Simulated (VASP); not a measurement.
Ca2AgTe2Ir2Au (an interface model): single point with PBE

The system is Ca2AgTe2Ir2Au (an interface model).

```
CELL_PARAMETERS angstrom
4.42120 -0.04627 -0.01754
2.17053 3.77122 -0.09068
-0.08726 -0.47039 22.38474
ATOMIC_POSITIONS crystal
Ir 0.95138 0.11545 0.14384
Ir 0.24814 0.46558 0.30428
Ir 0.26092 0.50876 0.05995
Ir 0.59570 0.81397 0.22658
Ag 0.59847 0.79931 0.10287
Ag 0.97232 0.14320 0.25755
Au 0.91438 0.16197 0.01842
Au 0.28473 0.49599 0.18257
Ca 0.69381 0.81664 0.44971
Ca 0.97050 0.25270 0.62161
Ca 0.34329 0.48361 0.79267
Ca 0.63494 0.89628 0.95994
Te 0.00100 0.18136 0.37084
Te 0.29236 0.56382 0.53505
Te 0.61745 0.88947 0.70750
Te 0.03319 0.20043 0.87268
```

The cell was built by a generator and needn't be a form met in nature.

```yaml
Program: VASP 6.6.1
Task: single point
Functional: PBE
Potentials_or_basis: VASP PAW PBE potentials, release 64 (Ir, Ag, Au, Ca_sv, Te)
Cutoff: 520 eV
k_mesh: 4 × 4 × 1
Occupations: fermi-dirac, width 0.1 eV
Spin: no spin polarisation
```

```yaml
Pressure: 7.5 GPa
Largest_force: 3.743 eV/Å
Band_gap_on_the_k_mesh: none (metal or under the smearing width)
```

Forces on the atoms (eV/Å):
```
Ir   0.164  1.514 -1.478
Ir   2.846  1.557  0.684
Ir  -1.038 -0.532  0.143
Ir   2.729  0.231  0.661
Ag   1.103  0.518 -0.773
Ag  -3.731 -0.291 -0.038
Au   2.498  1.221  1.615
Au  -1.557 -2.194  0.025
Ca  -0.288  0.800  0.381
Ca  -0.244 -0.293  0.036
Ca   0.481  0.972 -0.045
Ca  -2.043 -1.483 -1.798
Te  -0.631 -1.158  0.857
Te   0.382 -0.294  0.004
Te   0.211 -0.441 -0.461
Te  -0.881 -0.127  0.187
```

Stress tensor (GPa, compression positive):
```
9.56 2.43 1.94
2.43 6.36 1.93
1.94 1.93 6.58
```

Levels at points of the mesh, in eV from the Fermi level:
| k point | band 70 | band 71 | band 72 | band 73 | band 74 | band 75 |
| --- | --- | --- | --- | --- | --- | --- |
| (0.00, 0.00, 0.00) | -0.19 | 0.06 | 0.20 | 0.28 | 0.39 | 0.57 |
| (0.50, 0.00, 0.00) | -0.39 | -0.37 | -0.12 | 0.00 | 0.24 | 0.31 |
| (0.00, 0.50, 0.00) | -0.49 | -0.40 | -0.17 | -0.06 | 0.13 | 0.22 |
| (0.50, 0.50, 0.00) | -0.42 | -0.40 | -0.20 | -0.05 | 0.07 | 0.18 |

Run time: 29 min on 1 thread of Intel(R) Xeon(R) Platinum 8488C (Sapphire Rapids) (shared host), peak memory 0.61 GiB.

Caveat: the k mesh is coarse (spacing up to 0.41 Å⁻¹), so the values aren't converged. Spin-orbit coupling is left out, which matters for the levels of Au, Ir, Te.
